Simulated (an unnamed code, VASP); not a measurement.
**GeSe2: VASP beside the unnamed code**

Aim: how closely do two programs agree when they are given the same cell, functional and k mesh? The cell is taken from a series of runs on this material, whose earlier steps may have relaxed, scaled, displaced or heated it; both programs get it as it stands.

Calculated with the unnamed code; plane waves, with VASP 6.6.1 beside it; PBE.

**1. The starting structure**

The cell holds 3 atoms: 1 Ge and 2 Se. Cell: a = 3.428 Å, b = 3.508 Å, c = 30.460 Å, α = 90.0°, β = 90.0°, γ = 119.3°. Vacuum lies along c.

Structure file:

```
Ge Se
1.0
     3.42811    0.00000    0.00000
    -1.71405    3.06065    0.00000
     0.00000    0.00000   30.46000
Ge Se
1 2
Direct
  0.33431 0.66862 0.32830
  0.66618 0.33236 0.38409
  0.66618 0.33236 0.27250
```

**2. VASP: zone-centre phonons, PBE**

Second derivatives magnify differences that forces hide, and they need a tight electronic threshold.

Lines of VASP's logs that name or quote its potential files are left out.

INCAR reads:

```
SYSTEM = GeSe2
PREC = Accurate
ENCUT = 500
EDIFF = 1E-08
NELM = 120
ISMEAR = 1
SIGMA = 0.2
LREAL = .FALSE.
ALGO = Normal
GGA = PE
NBANDS = 19
LORBIT = 11
LWAVE = .FALSE.
LCHARG = .FALSE.
ISIF = 2
IBRION = 8
LASPH = .TRUE.
GGA_COMPAT = .FALSE.
NELMDL = -8
KPAR = 2
```

POSCAR reads:

```
GeSe2
1.0
    3.4281089122      0.0000000000      0.0000000000
   -1.7140544561      3.0606488711      0.0000000000
    0.0000000000      0.0000000000     30.4600000000
Ge Se
1 2
Direct
    0.3343111568      0.6686223135      0.3282994091
    0.6661777550      0.3323555099      0.3840947578
    0.6661777550      0.3323555099      0.2725040604
```

KPOINTS reads:

```
Automatic mesh
0
Gamma
15 15 1
0 0 0
```

Potentials, in the order of the species: Ge_d and Se (PBE family, release 64).

Started as:

```sh
$ mpirun -np 2 vasp_std
```

Numbers of over 12 decimals in the logs are rounded to 6 here.

What it wrote:

```text
[banner, memory and clock lines left out]
running    2 mpi-ranks, on    1 nodes
 distrk:  each k-point on    1 cores,    2 groups
 distr:  one band on    1 cores,    1 groups

 POSCAR found type information on POSCAR GeSe
 POSCAR found :  2 types and       3 ions
 LDA part: xc-table for (Slater+PW92), standard interpolation
 POSCAR, INCAR and KPOINTS ok, starting setup
 FFT: planning ... GRIDC
 FFT: planning ... GRID_SOFT
 FFT: planning ... GRID
 WAVECAR not read
 entering main loop
       N       E                     dE             d eps       ncg     rms          rms(c)
DAV:   1     0.183832995124E+03    0.18383E+03   -0.10804E+04  2688   0.120E+03
DAV:   2     0.128865300815E+02   -0.17095E+03   -0.16565E+03  3275   0.235E+02
DAV:   3    -0.103585095252E+02   -0.23245E+02   -0.23077E+02  3283   0.105E+02
DAV:   4    -0.111158092127E+02   -0.75730E+00   -0.75509E+00  3334   0.241E+01
DAV:   5    -0.111456805446E+02   -0.29871E-01   -0.29870E-01  3661   0.437E+00
DAV:   6    -0.111459848754E+02   -0.30433E-03   -0.30433E-03  3544   0.399E-01
DAV:   7    -0.111460018655E+02   -0.16990E-04   -0.16990E-04  3749   0.862E-02
DAV:   8    -0.111460021882E+02   -0.32265E-06   -0.32278E-06  3551   0.104E-02    0.441E+00
DAV:   9    -0.110259413625E+02    0.12006E+00   -0.24685E-01  3571   0.534E+00    0.272E+00
DAV:  10    -0.110057311747E+02    0.20210E-01   -0.11916E-01  2737   0.180E+00    0.274E-01
DAV:  11    -0.110054494092E+02    0.28177E-03   -0.10176E-02  2765   0.827E-01    0.183E-01
DAV:  12    -0.110053339402E+02    0.11547E-03   -0.67016E-04  3147   0.171E-01    0.788E-02
DAV:  13    -0.110053286138E+02    0.53263E-05   -0.26570E-04  3132   0.970E-02    0.258E-02
DAV:  14    -0.110053460918E+02   -0.17478E-04   -0.56053E-05  2906   0.465E-02    0.140E-02
[...]
DAV:  20    -0.110055645707E+02   -0.76417E-05   -0.14340E-07  2601   0.112E-03    0.756E-04
DAV:  21    -0.110055669786E+02   -0.24079E-05   -0.30351E-08  2704   0.741E-04    0.188E-04
DAV:  22    -0.110055682763E+02   -0.12977E-05   -0.35106E-08  2534   0.540E-04    0.164E-04
DAV:  23    -0.110055688955E+02   -0.61925E-06   -0.35465E-09  2501   0.330E-04    0.109E-04
DAV:  24    -0.110055695761E+02   -0.68060E-06   -0.90538E-09  2147   0.268E-04    0.615E-05
DAV:  25    -0.110055696427E+02   -0.66545E-07    0.13725E-09  2706   0.106E-04    0.415E-05
DAV:  26    -0.110055697183E+02   -0.75639E-07    0.13056E-09  2363   0.829E-05    0.142E-05
DAV:  27    -0.110055697264E+02   -0.81068E-08    0.16600E-09  2162   0.440E-05
   1 F= -.11005570E+02 E0= -.11006612E+02  d E =0.312744E-02
 Linear response reoptimize wavefunctions to high precision
DAV:   1    -0.110055697342E+02   -0.77384E-08    0.16462E-09  2354   0.334E-05
DAV:   2    -0.110055697342E+02    0.90949E-11    0.16780E-09  1910   0.188E-05
DAV:   3    -0.110055697341E+02    0.16371E-10    0.16792E-09  1610   0.136E-05
 Linear response DOF=           6
 Linear response progress:
  Degree of freedom:   1/  6
       N       E                     dE             d eps       ncg     rms          rms(c)
RMM:   1    -0.182835985472E+00   -0.18284E+00    0.67858E+00  4865   0.544E+01
RMM:   2    -0.188691272694E+00   -0.58553E-02   -0.97039E-03  7957   0.728E-01    0.511E-02
RMM:   3    -0.188640812124E+00    0.50461E-04   -0.58261E-04  8419   0.212E-01    0.313E-02
RMM:   4    -0.188391362105E+00    0.24945E-03   -0.72316E-05  8535   0.883E-02    0.311E-03
RMM:   5    -0.188393881918E+00   -0.25198E-05   -0.11385E-05  9154   0.336E-02    0.162E-03
RMM:   6    -0.188403309256E+00   -0.94273E-05   -0.18643E-06  9248   0.130E-02    0.471E-04
RMM:   7    -0.188406339564E+00   -0.30303E-05   -0.58120E-07  9322   0.486E-03    0.207E-04
RMM:   8    -0.188406374037E+00   -0.34472E-07   -0.32904E-07  9210   0.216E-03    0.293E-05
RMM:   9    -0.188406577513E+00   -0.20348E-06   -0.30290E-07  9519   0.889E-04    0.228E-05
RMM:  10    -0.188406694518E+00   -0.11700E-06   -0.14615E-07  9398   0.416E-04    0.398E-06
RMM:  11    -0.188406728764E+00   -0.34247E-07   -0.14933E-07  9723   0.195E-04    0.537E-06
RMM:  12    -0.188406792031E+00   -0.63266E-07   -0.79603E-08  9724   0.986E-05    0.172E-06
RMM:  13    -0.188406759987E+00    0.32043E-07   -0.56875E-08  9191   0.509E-05    0.309E-06
RMM:  14    -0.188406783596E+00   -0.23609E-07   -0.40300E-08  9038   0.278E-05    0.989E-07
RMM:  15    -0.188406787288E+00   -0.36918E-08   -0.27424E-08  7343   0.158E-05    0.838E-07
 first order change of Fermi-energy  -0.14747E-04
 force on displaced ion       1 direction 1 :  -3.602   0.001   0.000
 Linear response progress:
  Degree of freedom:   2/  6
       N       E                     dE             d eps       ncg     rms          rms(c)
RMM:   1    -0.183272988760E+00   -0.18327E+00    0.66878E+00  2755   0.541E+01
RMM:   2    -0.189178088049E+00   -0.59051E-02   -0.98794E-03  4505   0.734E-01    0.514E-02
RMM:   3    -0.189129517294E+00    0.48571E-04   -0.59242E-04  4706   0.214E-01    0.316E-02
RMM:   4    -0.188888509890E+00    0.24101E-03   -0.78433E-05  4905   0.907E-02    0.322E-03
RMM:   5    -0.188890465758E+00   -0.19559E-05   -0.14248E-05  5287   0.346E-02    0.163E-03
RMM:   6    -0.188897936432E+00   -0.74707E-05   -0.28554E-06  5216   0.135E-02    0.527E-04
RMM:   7    -0.188901012505E+00   -0.30761E-05   -0.10005E-06  5266   0.517E-03    0.229E-04
[...]
RMM:   2    -0.217370097063E+00   -0.58214E-02   -0.11514E-02  4495   0.758E-01    0.111E-01
RMM:   3    -0.217146564563E+00    0.22353E-03   -0.73397E-04  4805   0.236E-01    0.688E-02
RMM:   4    -0.216980498519E+00    0.16607E-03   -0.23628E-04  4860   0.115E-01    0.374E-02
RMM:   5    -0.216851096950E+00    0.12940E-03   -0.58565E-05  4923   0.556E-02    0.898E-03
RMM:   6    -0.216864995294E+00   -0.13898E-04   -0.84240E-06  5214   0.209E-02    0.363E-03
RMM:   7    -0.216893824248E+00   -0.28829E-04   -0.13775E-06  5154   0.850E-03    0.922E-04
RMM:   8    -0.216897169284E+00   -0.33450E-05   -0.48134E-07  5223   0.398E-03    0.540E-04
RMM:   9    -0.216897041758E+00    0.12753E-06   -0.31298E-07  5189   0.198E-03    0.146E-04
RMM:  10    -0.216898287766E+00   -0.12460E-05   -0.32192E-07  5279   0.114E-03    0.101E-04
RMM:  11    -0.216898227170E+00    0.60596E-07   -0.25420E-09  5110   0.696E-04    0.633E-05
RMM:  12    -0.216898248285E+00   -0.21115E-07   -0.40266E-07  5313   0.448E-04    0.319E-05
RMM:  13    -0.216898074232E+00    0.17405E-06   -0.23118E-07  5265   0.289E-04    0.213E-05
RMM:  14    -0.216898180559E+00   -0.10633E-06   -0.12393E-07  5445   0.208E-04    0.813E-06
RMM:  15    -0.216898236541E+00   -0.55982E-07   -0.12770E-07  5424   0.137E-04    0.442E-06
RMM:  16    -0.216898289569E+00   -0.53028E-07   -0.50394E-08  5358   0.905E-05    0.190E-06
RMM:  17    -0.216898289048E+00    0.52072E-09   -0.55378E-08  5439   0.540E-05    0.145E-06
 first order change of Fermi-energy   0.86798E-03
 force on displaced ion       1 direction 3 :  -0.000   0.004  -4.915
 Linear response progress:
  Degree of freedom:   4/  6
       N       E                     dE             d eps       ncg     rms          rms(c)
RMM:   1    -0.730862326924E-01   -0.73086E-01    0.42843E-02  9569   0.127E+00
RMM:   2    -0.728211912231E-01    0.26504E-03   -0.38117E-03  7490   0.327E-01    0.786E-02
RMM:   3    -0.730491912458E-01   -0.22800E-03   -0.14697E-04  7828   0.723E-02    0.425E-02
RMM:   4    -0.733385426872E-01   -0.28935E-03   -0.39466E-05  8526   0.392E-02    0.575E-03
RMM:   5    -0.733452973826E-01   -0.67547E-05   -0.16282E-06  8869   0.850E-03    0.218E-03
RMM:   6    -0.733404827788E-01    0.48146E-05   -0.86527E-08  8762   0.258E-03    0.999E-04
RMM:   7    -0.733412023984E-01   -0.71962E-06    0.11910E-07  8804   0.931E-04    0.594E-04
RMM:   8    -0.733446625074E-01   -0.34601E-05    0.18251E-07  8844   0.564E-04    0.121E-04
RMM:   9    -0.733453371661E-01   -0.67466E-06    0.91544E-08  9153   0.164E-04    0.417E-05
RMM:  10    -0.733452107372E-01    0.12643E-06    0.55412E-08  8827   0.715E-05    0.739E-06
RMM:  11    -0.733452741284E-01   -0.63391E-07   -0.75263E-10  9428   0.206E-05    0.421E-06
RMM:  12    -0.733453073025E-01   -0.33174E-07    0.24057E-09  8796   0.883E-06    0.943E-07
RMM:  13    -0.733453099378E-01   -0.26353E-08    0.93400E-09  7195   0.217E-06    0.322E-07
 first order change of Fermi-energy  -0.83089E-04
 force on displaced ion       2 direction 1 :  -0.150   0.006   0.001
 Linear response progress:
  Degree of freedom:   5/  6
       N       E                     dE             d eps       ncg     rms          rms(c)
RMM:   1    -0.741821928140E-01   -0.74182E-01    0.43558E-02  5408   0.128E+00
RMM:   2    -0.737924839538E-01    0.38971E-03   -0.39252E-03  4272   0.331E-01    0.806E-02
RMM:   3    -0.740217537440E-01   -0.22927E-03   -0.14553E-04  4457   0.715E-02    0.436E-02
RMM:   4    -0.743126580554E-01   -0.29090E-03   -0.44716E-05  4888   0.396E-02    0.115E-02
RMM:   5    -0.743204332836E-01   -0.77752E-05   -0.43790E-06  4866   0.103E-02    0.467E-03
RMM:   6    -0.743204661148E-01   -0.32831E-07   -0.70538E-07  4927   0.516E-03    0.116E-03
RMM:   7    -0.743206617057E-01   -0.19559E-06   -0.76067E-09  5066   0.133E-03    0.439E-04
RMM:   8    -0.743251979262E-01   -0.45362E-05   -0.28977E-08  4900   0.649E-04    0.687E-05
RMM:   9    -0.743253744842E-01   -0.17656E-06   -0.70625E-09  5021   0.177E-04    0.301E-05
RMM:  10    -0.743253080711E-01    0.66413E-07   -0.81836E-09  5022   0.842E-05    0.909E-06
RMM:  11    -0.743253454025E-01   -0.37331E-07   -0.10653E-08  5090   0.282E-05    0.532E-06
RMM:  12    -0.743253931604E-01   -0.47758E-07   -0.87047E-10  5041   0.238E-05    0.260E-06
RMM:  13    -0.743254055562E-01   -0.12396E-07    0.39396E-09  5114   0.133E-05    0.217E-06
RMM:  14    -0.743253933910E-01    0.12165E-07    0.22831E-09  5131   0.180E-05    0.849E-07
RMM:  15    -0.743253893442E-01    0.40468E-08    0.27626E-09  4513   0.410E-06    0.517E-07
 first order change of Fermi-energy  -0.47938E-02
 force on displaced ion       2 direction 2 :   0.000   0.043   0.073
 Linear response progress:
  Degree of freedom:   6/  6
       N       E                     dE             d eps       ncg     rms          rms(c)
RMM:   1    -0.123984443692E+00   -0.12398E+00    0.59437E-02  5034   0.152E+00
RMM:   2    -0.122086347480E+00    0.18981E-02   -0.59689E-03  4556   0.368E-01    0.914E-02
RMM:   3    -0.122136888655E+00   -0.50541E-04   -0.14583E-04  4734   0.686E-02    0.540E-02
RMM:   4    -0.122201256250E+00   -0.64368E-04   -0.97469E-05  4822   0.387E-02    0.381E-02
RMM:   5    -0.122196114368E+00    0.51419E-05   -0.23883E-05  4803   0.217E-02    0.768E-03
RMM:   6    -0.122207752595E+00   -0.11638E-04   -0.82108E-07  4710   0.659E-03    0.252E-03
RMM:   7    -0.122205398300E+00    0.23543E-05   -0.22679E-07  4941   0.274E-03    0.513E-04
RMM:   8    -0.122206393738E+00   -0.99544E-06   -0.29608E-08  4672   0.126E-03    0.279E-04
RMM:   9    -0.122208309079E+00   -0.19153E-05   -0.41579E-08  4992   0.763E-04    0.139E-04
RMM:  10    -0.122209247136E+00   -0.93806E-06   -0.38054E-08  4779   0.573E-04    0.833E-05
RMM:  11    -0.122209920544E+00   -0.67341E-06   -0.29055E-08  4958   0.367E-04    0.579E-05
RMM:  12    -0.122210366324E+00   -0.44578E-06   -0.11743E-08  4864   0.239E-04    0.221E-05
RMM:  13    -0.122210443987E+00   -0.77663E-07   -0.30353E-08  5175   0.135E-04    0.144E-05
RMM:  14    -0.122210424223E+00    0.19764E-07   -0.10152E-08  5248   0.862E-05    0.667E-06
RMM:  15    -0.122210452088E+00   -0.27866E-07   -0.54340E-08  5186   0.455E-05    0.328E-06
RMM:  16    -0.122210476527E+00   -0.24438E-07   -0.23945E-08  5224   0.290E-05    0.240E-06
RMM:  17    -0.122210484267E+00   -0.77401E-08   -0.57553E-09  5150   0.174E-05    0.115E-06
 first order change of Fermi-energy  -0.58158E+00
 force on displaced ion       2 direction 3 :  -0.000   0.068  -5.554
 Linear response finished
```

OUTCAR, selected parts (step 2):

```text
ion  position               nearest neighbor table
   1  0.334  0.669  0.328-   3 2.62   3 2.62   2 2.62   2 2.62   3 2.65   2 2.65
   2  0.666  0.332  0.384-   1 2.62   1 2.62   1 2.65
   3  0.666  0.332  0.273-   1 2.62   1 2.62   1 2.65

  LATTYP: Found a base centered orthorhombic cell.
 ALAT       =     3.4281089122
 B/A-ratio  =     1.7856193893
 C/A-ratio  =     8.8853653079

 Subroutine GETGRP returns: Found  4 space group operations
 (whereof  2 operations were pure point group operations)

The static configuration has the point symmetry C_1h.
 The point group associated with its full space group is C_2v.

 Found     64 irreducible k-points:

   k-points           NKPTS =     64   k-points in BZ     NKDIM =     64   number of bands    NBANDS=     19

   dimension x,y,z NGX =    28 NGY =   28 NGZ =  224
   dimension x,y,z NGXF=    56 NGYF=   56 NGZF=  448

   ENCUT  =  500.0 eV  36.75 Ry    6.06 a.u.   6.25  6.40 55.54*2*pi/ulx,y,z

   NELECT =      26.0000    total number of electrons

 k-points in reciprocal lattice and weights: Automatic mesh
   0.00000000  0.00000000  0.00000000       0.004
   0.06666667  0.00000000  0.00000000       0.018
   0.13333333  0.00000000  0.00000000       0.018
   0.20000000  0.00000000  0.00000000       0.018
   0.26666667  0.00000000  0.00000000       0.018
   0.33333333  0.00000000  0.00000000       0.018
   0.40000000  0.00000000  0.00000000       0.018
   0.46666667  0.00000000  0.00000000       0.018
   0.00000000  0.06666667  0.00000000       0.009
[...]
0.00000000  0.46666667  0.00000000       0.009
   0.06666667  0.46666667  0.00000000       0.009

 average (electrostatic) potential at core
       1 -83.0151       2 -61.6466       3 -61.6466

  Total        1.3408742      0.4161066      0.0388167      0.0000000      0.0000000      0.0000000
  in kB        6.7220326      2.0860137      0.1945947      0.0000000      0.0000000      0.0000000
  external PRESSURE =       3.0008803 kB  Pullay stress =       0.0000000 kB

  energy-cutoff  :      500.00
  volume of cell :      319.59
      direct lattice vectors                 reciprocal lattice vectors
     3.428108912  0.000000000  0.000000000     0.291706018  0.163364052  0.000000000
    -1.714054456  3.060648871  0.000000000     0.000000000  0.326728103  0.000000000
     0.000000000  0.000000000 30.460000000     0.000000000  0.000000000  0.032829941

 POSITION                                       TOTAL-FORCE (eV/Angst)
 -----------------------------------------------------------------------------------
      0.00000      2.04642     10.00000        -0.000000      0.000246      0.000000
      1.71405      1.01722     11.69953         0.000000     -0.000123      0.016284
      1.71405      1.01722      8.30047         0.000000     -0.000123     -0.016284
 -----------------------------------------------------------------------------------
    total drift:                                0.000002     -0.000469     -0.000159

 Eigenvectors and eigenvalues of the dynamical matrix
 ----------------------------------------------------

   1 f  =    5.165873 THz    32.458136 2PiTHz  172.314966 cm-1    21.364323 meV
             X         Y         Z           dx          dy          dz
      0.000000  2.046418 10.000000    -0.000000   -0.031743    0.000000
      1.714054  1.017224 11.699526     0.000000    0.015788   -0.706574
      1.714054  1.017224  8.300474     0.000000    0.015788    0.706574

   2 f  =    4.925660 THz    30.948835 2PiTHz  164.302333 cm-1    20.370884 meV
             X         Y         Z           dx          dy          dz
      0.000000  2.046418 10.000000    -0.000000    0.000000    0.825801
      1.714054  1.017224 11.699526     0.000000    0.007609   -0.398709
      1.714054  1.017224  8.300474     0.000000   -0.007609   -0.398709

   3 f  =    4.207685 THz    26.437665 2PiTHz  140.353269 cm-1    17.401580 meV
             X         Y         Z           dx          dy          dz
      0.000000  2.046418 10.000000    -0.827495   -0.000000   -0.000000
      1.714054  1.017224 11.699526     0.397021    0.000000    0.000000
      1.714054  1.017224  8.300474     0.397021    0.000000    0.000000

   4 f  =    3.936936 THz    24.736497 2PiTHz  131.322043 cm-1    16.281851 meV
             X         Y         Z           dx          dy          dz
      0.000000  2.046418 10.000000    -0.000000    0.822646   -0.000000
      1.714054  1.017224 11.699526     0.000000   -0.401091   -0.027441
      1.714054  1.017224  8.300474    -0.000000   -0.401091    0.027441

   5 f/i=    0.001278 THz     0.008029 2PiTHz    0.042624 cm-1     0.005285 meV
             X         Y         Z           dx          dy          dz
      0.000000  2.046418 10.000000     0.561473    0.000000    0.000000
      1.714054  1.017224 11.699526     0.585127    0.000000    0.000000
      1.714054  1.017224  8.300474     0.585127    0.000000    0.000000

   6 f/i=    0.015895 THz     0.099869 2PiTHz    0.530186 cm-1     0.065735 meV
             X         Y         Z           dx          dy          dz
      0.000000  2.046418 10.000000     0.000000   -0.000000   -0.563894
      1.714054  1.017224 11.699526     0.000000    0.000174   -0.583962
      1.714054  1.017224  8.300474     0.000000   -0.000174   -0.583962

   7 f/i=    0.030855 THz     0.193870 2PiTHz    1.029226 cm-1     0.127608 meV
             X         Y         Z           dx          dy          dz
      0.000000  2.046418 10.000000     0.000000   -0.567667    0.000000
      1.714054  1.017224 11.699526     0.000000   -0.582131   -0.000256
      1.714054  1.017224  8.300474     0.000000   -0.582131    0.000256

   8 f/i=    2.156982 THz    13.552716 2PiTHz   71.949167 cm-1     8.920556 meV
             X         Y         Z           dx          dy          dz
      0.000000  2.046418 10.000000     0.000000    0.000000    0.000000
      1.714054  1.017224 11.699526     0.707107    0.000000   -0.000000
      1.714054  1.017224  8.300474    -0.707107   -0.000000    0.000000

   9 f/i=    2.295508 THz    14.423104 2PiTHz   76.569913 cm-1     9.493455 meV
             X         Y         Z           dx          dy          dz
      0.000000  2.046418 10.000000    -0.000000   -0.000000    0.008748
      1.714054  1.017224 11.699526     0.000000   -0.707066   -0.004434
      1.714054  1.017224  8.300474    -0.000000    0.707066   -0.004434

 ELASTIC MODULI CONTR FROM IONIC RELAXATION (kBar)
 Direction    XX          YY          ZZ          XY          YZ          ZX
 --------------------------------------------------------------------------------
 XX         -37.5417    -19.1399    -91.6440      0.0000     -0.0000     -0.0000
 YY         -19.1399    -13.3374    -56.1666      0.0000     -0.0000      0.0000
 ZZ         -91.6440    -56.1666   -248.6311      0.0000     -0.0000      0.0000
 XY           0.0000      0.0000      0.0000     -0.3951     -0.0000      0.0000
 YZ          -0.0000     -0.0000     -0.0000     -0.0000     -0.0220     -0.0000
 ZX          -0.0000      0.0000      0.0000      0.0000     -0.0000      0.0000
 --------------------------------------------------------------------------------
```

Energies printed during the response cycles are not total energies of the cell.

(Part 1 of 2 ends here.)

[Lines on the potential files, build, host, timing and source positions are cut from VASP's logs without a mark.]

[Logs are printed without paths, hosts, clocks, repeated set-up lines and the standing remarks that a program may print on its own settings, such as how far it seeks lower states.]

[Hosts, paths, dates, database ids (printed as entryN), source tags and the programs' standing remarks are cut or masked in the printed files.]

[VASP runs that did not converge can be left out without a line of their own.]
